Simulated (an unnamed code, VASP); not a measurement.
**InAs: VASP beside the unnamed code**

Wanted: the spread between two codes on one cell, functional and k mesh. The cell is generated by rule, not measured, and may not be a known phase. The structure shown is the end of the unnamed-code relaxation below.

Main program and level: unnamed code; plane waves, with VASP 6.6.1 beside it; r2SCAN.

The structure was built from a prototype and need not be the compound's stable phase.

## Step 1: The starting structure

The structure is trigonal, space group R3m (No. 160). Conventional cell: a = 4.214 Å, b = 4.214 Å, c = 10.728 Å, α = 90.00°, β = 90.00°, γ = 120.00°. Nearest to In lie 4 As at 2.61 to 2.64 Å. Nearest to As lie 4 In at 2.61 to 2.64 Å. Farther neighbours are not listed.

## Step 2: unnamed code: relaxation, r2SCAN

The unnamed code runs on its default PAW (the set named soft_2) files.

This run makes the geometry at which the two programs are then compared.

File input.yaml:

```yaml
crystal:
  lattice:
    - [4.214, 0.0, 0.0]
    - [-2.107, 3.6494310515, 0.0]
    - [0.0, 0.0, 11.0008658048]
  atoms:
    - { symbol: In, position: [0.0, 0.0, 0.0] }
    - { symbol: As, position: [0.0, 0.0, 0.25] }
    - { symbol: In, position: [0.3333333333, 0.6666666667, 0.3333333333] }
    - { symbol: As, position: [0.3333333333, 0.6666666667, 0.5833333333] }
    - { symbol: In, position: [0.6666666667, 0.3333333333, 0.6666666667] }
    - { symbol: As, position: [0.6666666667, 0.3333333333, 0.9166666667] }
kpoints:
  mp_grid: { grid: [6, 6, 2] }
scf:
  occupations: { method: fixed }
  max_iter: 120
hamiltonian:
  xc: r2scan
output: {}
relax:
  f_tol: 0.01
  max_steps: 40
  cell: { fix: [a, b, angles] }
```

Launch:

```sh
dft run input.yaml --threads 4 --pin off --max-ram 10240MiB --backend cpu --events-out ev --progress --plain --runs-dir out
```

Numbers of over 12 decimals in the logs are rounded to 6 here.

Log:

```text
Engine: dft, aarch64-unknown-linux-gnu
Pseudopotentials: kind: paw
Pseudopotential: In, paw, valence charge 13, recommended cutoff 500 eV (meta_gga), In.paw
Pseudopotential: As, paw, valence charge 15, recommended cutoff 500 eV (meta_gga), As.paw
Functional definition: r2SCAN
  parameter k0 = 0.174
  parameter k1 = 0.065
  parameter a1 = 4.9479
  exchange = r2scan_x(k0 = k0, k1 = k1, a1 = a1)
  correlation = r2scan_c
Crystal: 6 atoms, lattice volume = 169.179 Å³
Basis set: ecut = 500 eV, 4331 PW (Γ), exchange–correlation on 128×128×324 points (64 copies of the dense FFT grid, shifted against one another)
Bands: 51, of which v1, the nominal top of the filled ones, is band 42 counted from 1 (41 counted from 0)
Symmetry: 18 space group operations
Space group: R3m (ITA 160), of the structure as read, at distance tolerance 5.5e-5 Å
k-points: 14 of 72 (time reversal used)
Non-local potential: In, projectors of the file, l = 0: 2, l = 1: 2, l = 2: 2, l = 3: 2
Non-local potential: As, projectors of the file, l = 0: 2, l = 1: 2, l = 2: 3, l = 3: 1
PAW form: soft (Blöchl's): semilocal exchange-correlation on the pseudo side does not see the compensation charge
PAW frozen core: In, regenerated for the run's functional (the file was generated under x = pbe(κ = 0.804, μ = 0.219515), c = pbe(β = 0.066725))
PAW frozen core: As, regenerated for the run's functional (the file was generated under x = pbe(κ = 0.804, μ = 0.219515), c = pbe(β = 0.066725))
PAW one-centre angular grid: In, 590 points (default); XC on 289 of its mesh's 2783 points in the sphere
PAW one-centre angular grid: As, 590 points (default); XC on 160 Gauss nodes
Initial density: superposition of atomic densities (neutral atoms: chi_scale 0, normalization atom), corrected by the library's trained network
Initial wavefunctions: pseudopotential atomic-orbital guess
Functional: x = r2scan, c = r2scan; τ floored in thin density (d = 2e-4 eV/Å³)
SCF iter   1: F=—  HF=-31431.313516 eV  |F-HF|=—  |Δ(HF+E_count)|=         —  Δρ=5.97e-3  dr2=3.42e-2  dr2_τ=2.41e-2  ethr=1.77e-3  ⟨swp⟩=5.0  Hψ=2429  notcnv=0  defer=88
preconditioner: auto → Resta (q_TF=auto, 2.428 Å⁻¹)  ε∞=3.0  [insulator: Δε(μ)=0.078 eV  Ē_g=14.686 eV  n_scr=38 (ndim 8)  ℏωp=21.0 eV  f_vac=0.109  ε∞_Penn≈3.0]
SCF iter   2: F=—  HF=-31431.335118 eV  |F-HF|=—  |Δ(HF+E_count)|=   2.16e-2  Δρ=2.52e-3  dr2=6.99e-3  dr2_τ=2.27e-4  ethr=4.08e-5  ⟨swp⟩=3.0  Hψ=1481  notcnv=0  defer=90
SCF iter   3: F=—  HF=-31431.335734 eV  |F-HF|=—  |Δ(HF+E_count)|=   6.16e-4  Δρ=8.69e-4  dr2=1.32e-3  dr2_τ=2.14e-5  ethr=8.32e-6  ⟨swp⟩=3.0  Hψ=1078  notcnv=0  defer=63
automatic band count: iteration 3 solves 49 bands in place of 51: the levels show a gap, and the empty bands left out lie too high to hold charge; the band table lists the bands solved (type scf.n_extra_bands for more)
SCF iter   4: F=—  HF=-31431.335932 eV  |F-HF|=—  |Δ(HF+E_count)|=   1.97e-4  Δρ=2.27e-4  dr2=1.12e-4  dr2_τ=2.43e-6  ethr=1.58e-6  ⟨swp⟩=2.0  Hψ=1281  notcnv=0  defer=63
SCF iter   5: F=—  HF=-31431.335965 eV  |F-HF|=—  |Δ(HF+E_count)|=   3.33e-5  Δρ=6.81e-5  dr2=1.11e-5  dr2_τ=1.41e-7  ethr=1.34e-7  ⟨swp⟩=2.0  Hψ=1253  notcnv=0  defer=39
SCF iter   6: F=—  HF=-31431.336060 eV  |F-HF|=—  |Δ(HF+E_count)|=   9.53e-5  Δρ=1.08e-5  dr2=2.37e-7  dr2_τ=4.69e-9  ethr=1.32e-8  ⟨swp⟩=2.0  Hψ=940  notcnv=0  defer=21
SCF iter   7: F=-31431.336060 eV  HF=-31431.336060 eV  |F-HF|=4.90e-9  |Δ(HF+E_count)|=   1.43e-7  Δρ=2.32e-6  dr2=1.15e-8  dr2_τ=2.65e-10  ethr=1.19e-10  ⟨swp⟩=4.0  Hψ=2360  notcnv=0
SCF 1 converged in 7 iterations: F = -31431.336060 eV  dr2 = 1.15e-8
  greatest PAW one-centre occupation: 0.999 electrons in one spin orbital (limit 2), on the As atom at site 5 (counted from 0), in its partial waves of l = 2
relax step   1: F+E_penalty+E_count = -31431.33606023 eV  Δ(F+E_penalty+E_count) = +0.000e0 eV  max|allowed force component| = 4.408e-1 eV/Å  Δτ_max = 0.0000 Å  P = +1.037 GPa  Ω = 169.179 Å³  fix = [a, b, alpha, beta, gamma]  reactions: a +3.435, b +3.435 GPa  (7 SCF iters, dr2 threshold 1.00e-7 eV, accepted)
[...]
relax step   3: F+E_penalty+E_count = -31431.42064731 eV  Δ(F+E_penalty+E_count) = -6.618e-2 eV  max|allowed force component| = 8.647e-2 eV/Å  Δτ_max = 0.0200 Å  P = +1.870 GPa  Ω = 165.899 Å³  energy of the carried Pulay correction = +3.058e-4 eV  fix = [a, b, alpha, beta, gamma]  reactions: a +3.262, b +3.262 GPa  (6 SCF iters, dr2 threshold 6.00e-7 eV, accepted)
[...]
relax step   4: F+E_penalty+E_count = -31431.42407919 eV  Δ(F+E_penalty+E_count) = -3.432e-3 eV  max|allowed force component| = 1.818e-2 eV/Å  Δτ_max = 0.0023 Å  P = +2.157 GPa  Ω = 165.105 Å³  energy of the carried Pulay correction = +3.807e-4 eV  fix = [a, b, alpha, beta, gamma]  reactions: a +3.309, b +3.309 GPa  (5 SCF iters, dr2 threshold 6.00e-7 eV, accepted)
[...]
relax step   5: F+E_penalty+E_count = -31431.42419102 eV  Δ(F+E_penalty+E_count) = -1.118e-4 eV  max|allowed force component| = 1.541e-4 eV/Å  Δτ_max = 0.0008 Å  P = +2.200 GPa  Ω = 164.983 Å³  energy of the carried Pulay correction = +3.923e-4 eV  fix = [a, b, alpha, beta, gamma]  reactions: a +3.301, b +3.301 GPa  (4 SCF iters, dr2 threshold 5.33e-8 eV, accepted)
[...]
relax step   6: F+E_penalty+E_count = -31431.42385997 eV  Δ(F+E_penalty+E_count) = +3.311e-4 eV  max|allowed force component| = 1.457e-4 eV/Å  Δτ_max = 0.0000 Å  P = +2.198 GPa  Ω = 164.983 Å³  fix = [a, b, alpha, beta, gamma]  reactions: a +3.300, b +3.300 GPa  stress off target by 5.24e-3 GPa on what of the cell is left free  SCF on the basis re-selected at this cell (its energy is not comparable with the rows above)  (5 SCF iters)
basis re-selected at this cell: Δ(F+E_penalty+E_count) = +3.311e-4 eV, ΔP = -0.002 GPa vs the last step (what re-selecting the basis moved, of the pressure what is left beyond the Pulay correction that the steps carried, after the strain that the cell walked since its last selection, with what the two solves' SCF thresholds leave and, on support functions, any second-order correction that the steps lacked; it is no measure of the basis error at this ecutwfc). The dense FFT grid was sized anew with the basis: this SCF ran on 32×32×80 points, the steps before it on 32×32×81, so part of this shift can come from that change (see relax.cell in the input reference). [rest of the remark cut]
SCF converged after 5 iterations
Free energy (F): -31431.423860 eV
Harris-Foulkes:  -31431.423860 eV  (|F-HF|=3.64e-11)
Internal energy: -31431.423860 eV  (E = F + TS)
E sigma→0 (E₀):  -31431.423860 eV
Fermi energy:    7.787516 eV
--- Per-component energies (eV) ---
  E_band       = -985.818351
  E_kinetic    = 1041.179620
  E_local      = -9812.431441  (includes V_loc(G=0)·N_el)
  E_nonlocal   = -905.904894
  E_hartree    = 4756.216510
  E_xc         = -825.559719
  E_vxc        = -573.298066  (∫ρ·V_xc dr)
  E_paw        = -18099.466399  (= ΣΔE_a)
  E_vpaw       = -283.080990  (= ΣTr[D̂ρ^β])
  E_aug_tail   = 0.000005  (compensation charges beyond the density's cutoff)
  E_vtau       = 35.284587  (kinetic-family band-sum trace: ∫τ·v_τ [+ j·A + Jᵃ·Aᵃ] dr)
  E_ewald      = -7583.981956
  E_core_change = -1.475586  (= ΣΔE_core)
  E_smearing   = -0.000000  (= −TS)
  E_closure    = 0.000000  (closes the sum)
  Σ components = -31431.423860   (vs F -31431.423860, Δ=0.00e0)
--- Forces (eV/Å), atoms counted from 1 ---
  atom   1  In     0.00000000     0.00000000    -0.00014582
  atom   2  As    -0.00000000    -0.00000000     0.00014562
  atom   3  In     0.00000000     0.00000000    -0.00014582
  atom   4  As    -0.00000000     0.00000000     0.00014562
  atom   5  In     0.00000000     0.00000000    -0.00014582
  atom   6  As    -0.00000000     0.00000000     0.00014562
  max |Σ_I F_I| component: 5.96e-7 eV/Å
--- Stress (GPa, compression-positive) ---
        3.300100       0.000000       0.000000
        0.000000       3.300100       0.000000
        0.000000       0.000000      -0.005240
  P = ⅓ Tr σ = 2.1983 GPa (21.983 kbar)
--- Relaxed structure (5 steps of the walk, 5 accepted, 1 SCFs on fresh bases) ---
  F+E_penalty+E_count = -31431.42385997 eV   max|allowed force component| = 1.457e-4 eV/Å   (the final SCF, on the basis selected at the relaxed cell)
  cell:  # Å, volume = 164.9826 Å³
    - [4.214000, 0, 0]
    - [-2.107000, 3.649431, 0]
    - [0, 0, 10.727990]
  atoms:
    - { symbol: In, position: [6.307811023235114e-19, 0, 0.00217639] }
    - { symbol: As, position: [-6.307811023235119e-19, 0, 0.247824] }
    - { symbol: In, position: [0.333333, 0.666667, 0.335510] }
    - { symbol: As, position: [0.333333, 0.666667, 0.581157] }
    - { symbol: In, position: [0.666667, 0.333333, 0.668843] }
    - { symbol: As, position: [0.666667, 0.333333, 0.914490] }
```

Wall time 22 s (4 threads of Arm Neoverse V2, shared host); peak memory 0.83 GiB.

## Step 3: VASP: single point, r2SCAN

The same cell, functional and mesh now go to VASP, with its own data sets.

Lines of VASP's logs that name or quote its potential files are left out.

File INCAR:

```
SYSTEM = InAs
PREC = Accurate
ENCUT = 550
EDIFF = 1E-06
NELM = 120
ISMEAR = 0
SIGMA = 0.01
LREAL = .FALSE.
ALGO = Normal
METAGGA = R2SCAN
LASPH = .TRUE.
NBANDS = 33
LORBIT = 11
LWAVE = .FALSE.
LCHARG = .FALSE.
ISIF = 2
GGA_COMPAT = .FALSE.
EFERMI = MIDGAP
LMIXTAU = .TRUE.
KPAR = 2
```

File POSCAR:

```
InAs
1.0
    4.2140000000      0.0000000000      0.0000000000
   -2.1070000000      3.6494310515      0.0000000000
    0.0000000000      0.0000000000     10.7279897430
In As
3 3
Direct
    0.0000000000      0.0000000000      0.0021763869
    0.3333333333      0.6666666667      0.3355097203
    0.6666666667      0.3333333333      0.6688430536
    0.0000000000      0.0000000000      0.2478236131
    0.3333333333      0.6666666667      0.5811569464
    0.6666666667      0.3333333333      0.9144902797
```

File KPOINTS:

```
Automatic mesh
0
Gamma
6 6 2
0 0 0
```

The projector-augmented-wave data sets are In_d and As (PBE family, release 64).

Launch:

```sh
mpirun -np 2 vasp_std
```

Log:

```text
[banner, memory and clock lines left out]
running    2 mpi-ranks, on    1 nodes
 distrk:  each k-point on    1 cores,    2 groups
 distr:  one band on    1 cores,    1 groups

 POSCAR found type information on POSCAR InAs
 POSCAR found :  2 types and       6 ions
|                                                                             |
|               ----> ADVICE to this user running VASP <----                  |
|                                                                             |
|     You enforced a specific xc type in the INCAR file but a different       |
|     [... a line on the potential file left out ...]
|     I HOPE YOU KNOW WHAT YOU ARE DOING!                                     |
|                                                                             |

 LDA part: xc-table for (None), standard interpolation
 POSCAR, INCAR and KPOINTS ok, starting setup
 FFT: planning ... GRIDC
 FFT: planning ... GRID_SOFT
 FFT: planning ... GRID
 WAVECAR not read
 entering main loop
       N       E                     dE             d eps       ncg     rms          rms(c)
DAV:   1     0.422192656819E+03    0.42219E+03   -0.25978E+04   924   0.193E+03
DAV:   2    -0.620552672124E+02   -0.48425E+03   -0.47606E+03   932   0.472E+02
DAV:   3    -0.121268324693E+03   -0.59213E+02   -0.58465E+02  1123   0.183E+02
DAV:   4    -0.124111286763E+03   -0.28430E+01   -0.28366E+01  1111   0.411E+01
DAV:   5    -0.124252396743E+03   -0.14111E+00   -0.14108E+00  1616   0.806E+00    0.111E+01
DAV:   6    -0.119061315713E+03    0.51911E+01   -0.51920E+00  1222   0.397E+01    0.539E+00
DAV:   7    -0.113613979782E+03    0.54473E+01   -0.14286E+00   948   0.987E+00    0.202E+00
DAV:   8    -0.115262132200E+03   -0.16482E+01   -0.12786E+00   960   0.975E+00    0.163E+00
DAV:   9    -0.113986358878E+03    0.12758E+01   -0.32688E-01   930   0.547E+00    0.714E-01
DAV:  10    -0.113929474780E+03    0.56884E-01   -0.24793E-01  1029   0.470E+00    0.455E-01
DAV:  11    -0.114043057623E+03   -0.11358E+00   -0.97661E-02  1090   0.286E+00    0.248E-01
DAV:  12    -0.114048003394E+03   -0.49458E-02   -0.21810E-03  1148   0.326E-01    0.300E-01
DAV:  13    -0.114039135477E+03    0.88679E-02   -0.20928E-03   946   0.305E-01    0.313E-01
DAV:  14    -0.114058145107E+03   -0.19010E-01   -0.47362E-02   928   0.152E+00    0.192E-01
[...]
DAV:  20    -0.114070460534E+03   -0.13067E-03   -0.81126E-05   932   0.666E-02    0.125E-01
DAV:  21    -0.114070447880E+03    0.12654E-04   -0.10997E-04  1142   0.699E-02    0.646E-02
DAV:  22    -0.114070466653E+03   -0.18773E-04   -0.13574E-05   825   0.259E-02    0.428E-02
DAV:  23    -0.114070462831E+03    0.38226E-05   -0.70894E-07   679   0.603E-03    0.290E-02
DAV:  24    -0.114070471968E+03   -0.91368E-05   -0.26086E-06   757   0.152E-02    0.101E-02
DAV:  25    -0.114070481089E+03   -0.91211E-05   -0.60848E-06   900   0.213E-02    0.382E-03
DAV:  26    -0.114070483667E+03   -0.25781E-05   -0.23699E-06   682   0.112E-02    0.267E-03
DAV:  27    -0.114070483572E+03    0.94896E-07   -0.31182E-07   474   0.405E-03
   1 F= -.11407048E+03 E0= -.11407048E+03  d E =-.698472E-28
```

Parts of OUTCAR (step 3):

```text
ion  position               nearest neighbor table
   1  0.000  0.000  0.002-   6 2.61   6 2.61   6 2.61   4 2.64
   2  0.333  0.667  0.336-   4 2.61   4 2.61   4 2.61   5 2.64
   3  0.667  0.333  0.669-   5 2.61   5 2.61   5 2.61   6 2.64
   4  0.000  0.000  0.248-   2 2.61   2 2.61   2 2.61   1 2.64
   5  0.333  0.667  0.581-   3 2.61   3 2.61   3 2.61   2 2.64
   6  0.667  0.333  0.914-   1 2.61   1 2.61   1 2.61   3 2.64

  LATTYP: Found a hexagonal cell.
 ALAT       =     4.2140000000
 C/A-ratio  =     2.5457972812

 Subroutine GETGRP returns: Found  6 space group operations
 (whereof  6 operations were pure point group operations)

The static configuration has the point symmetry C_3v.

 Found     14 irreducible k-points:

   k-points           NKPTS =     14   k-points in BZ     NKDIM =     14   number of bands    NBANDS=     33

   dimension x,y,z NGX =    32 NGY =   32 NGZ =   84
   dimension x,y,z NGXF=    64 NGYF=   64 NGZF=  168

   ENCUT  =  550.0 eV  40.42 Ry    6.36 a.u.   8.06  8.06 20.51*2*pi/ulx,y,z

   NELECT =      54.0000    total number of electrons

 k-points in reciprocal lattice and weights: Automatic mesh
   0.00000000  0.00000000  0.00000000       0.014
   0.16666667  0.00000000  0.00000000       0.083
   0.33333333  0.00000000  0.00000000       0.083
   0.50000000  0.00000000  0.00000000       0.042
   0.16666667  0.16666667  0.00000000       0.083
   0.33333333  0.16666667  0.00000000       0.167
   0.33333333  0.33333333  0.00000000       0.028
   0.00000000  0.00000000  0.50000000       0.014
   0.16666667  0.00000000  0.50000000       0.083
[...]
0.33333333  0.16666667  0.50000000       0.167
   0.33333333  0.33333333  0.50000000       0.028

 average (electrostatic) potential at core
       1-102.1580       2-102.1579       3-102.1579       4 -54.0855       5 -54.0855
       6 -54.0855

 E-fermi :   4.5051

 k-point     1 :       0.0000    0.0000    0.0000
  band No.  band energies     occupation
    ...
     23       3.6667      2.00000
     24       3.6667      2.00000
     25       4.1187      2.00000
     26       4.4299      2.00000
     27       4.4299      2.00000
     28       4.5802      0.00000
     29       6.1391      0.00000
     30       6.1391      0.00000
     31       8.3953      0.00000
     32       8.7411      0.00000
    ...

 k-point     2 :       0.1667    0.0000    0.0000
  band No.  band energies     occupation
    ...
     23       2.5464      2.00000
     24       3.0335      2.00000
     25       3.5879      2.00000
     26       3.8496      2.00000
     27       3.9690      2.00000
     28       5.9960      0.00000
     29       7.2844      0.00000
     30       7.3309      0.00000
     31       8.3076      0.00000
     32       8.5844      0.00000
    ...

 k-point     3 :       0.3333    0.0000    0.0000
  band No.  band energies     occupation
    ...
     23       1.7235      2.00000
     24       2.3358      2.00000
     25       3.0122      2.00000
     26       3.1341      2.00000
     27       3.2726      2.00000
     28       6.5258      0.00000
     29       6.6660      0.00000
     30       7.2821      0.00000
     31       7.3363      0.00000
     32       8.4774      0.00000
    ...

  Total        3.4162617      3.4162617     -0.0064118      0.0000000      0.0000000     -0.0000000
  in kB       33.1759727     33.1759727     -0.0622660      0.0000000      0.0000000     -0.0000000
  external PRESSURE =      22.0965598 kB  Pullay stress =       0.0000000 kB

  energy-cutoff  :      550.00
  volume of cell :      164.98
      direct lattice vectors                 reciprocal lattice vectors
     4.214000000  0.000000000  0.000000000     0.237304224  0.137007658  0.000000000
    -2.107000000  3.649431052  0.000000000     0.000000000  0.274015315  0.000000000
     0.000000000  0.000000000 10.727989743     0.000000000  0.000000000  0.093214109

 POSITION                                       TOTAL-FORCE (eV/Angst)
 -----------------------------------------------------------------------------------
      0.00000      0.00000      0.02335         0.000000      0.000000     -0.000945
     -0.00000      2.43295      3.59934         0.000000     -0.000000     -0.000945
      2.10700      1.21648      7.17534         0.000000     -0.000000     -0.000945
      0.00000      0.00000      2.65865        -0.000000      0.000000      0.000945
     -0.00000      2.43295      6.23465        -0.000000     -0.000000      0.000945
      2.10700      1.21648      9.81064        -0.000000      0.000000      0.000945
 -----------------------------------------------------------------------------------
    total drift:                               -0.000000      0.000000      0.004696

  FREE ENERGIE OF THE ION-ELECTRON SYSTEM (eV)
  ---------------------------------------------------
  free  energy   TOTEN  =      -114.0704835718 eV

  energy  without entropy=     -114.0704835718  energy(sigma->0) =     -114.07048357

 total charge
# of ion       s       p       d       tot
------------------------------------------
    1        0.833   0.768   9.893  11.495
    2        0.833   0.768   9.893  11.495
    3        0.833   0.768   9.893  11.495
    4        1.210   1.625   0.023   2.858
    5        1.210   1.625   0.023   2.858
    6        1.210   1.625   0.023   2.858
--------------------------------------------------
tot          6.130   7.180  29.748  43.058

[... 3 further parts left out ...]
```

The run ends at a pressure of 2.21 GPa, with forces up to 9.4e-4 eV/Å.

## Step 4: Comparison

Known differences besides the potentials themselves: VASP keeps PBE cores, the unnamed code makes them for the functional; fixed occupations in the unnamed code, narrow Gaussian smearing in VASP; the data sets hold 84 valence electrons in the unnamed code (on its default PAW (the set named soft_2) files) and 54 in VASP; the cutoff is 500 eV in the unnamed code and 550 eV in VASP; the unnamed code's pressure holds a Pulay correction, VASP's none. Total energies have different zeros and are not compared.

Both answers:

| quantity | unnamed code | VASP | difference |
| --- | --- | --- | --- |
| pressure (GPa) | 2.20 | 2.21 | -0.01 |
| gap on the k mesh (eV) | 0.152 | 0.150 | +0.002 |

A gap on the mesh is an upper bound, since the band edges may lie between its points.

## Step 5: What came out

* difference in gap on the k mesh (single point, r2SCAN): 0.0019 eV

What this shows: The difference in gap on the k mesh is 0.0019 eV (single point, r2SCAN), within the 0.08 eV picked in this series as the mark of a large difference. The data sets hold unlike numbers of valence electrons (84 in the unnamed code and 54 in VASP), so part of the differences may come from the potentials. 1 further pair of this series is not shown here. How closely two codes agree says nothing of how well the functional describes the real material.

[Lines on the potential files, build, host, timing and source positions are cut from VASP's logs without a mark.]

[Logs are printed without paths, hosts, clocks, repeated set-up lines and the standing remarks that a program may print on its own settings, such as how far it seeks lower states.]

[Hosts, paths, dates, database ids (printed as entryN), source tags and the programs' standing remarks are cut or masked in the printed files.]

[VASP runs that did not converge can be left out without a line of their own.]
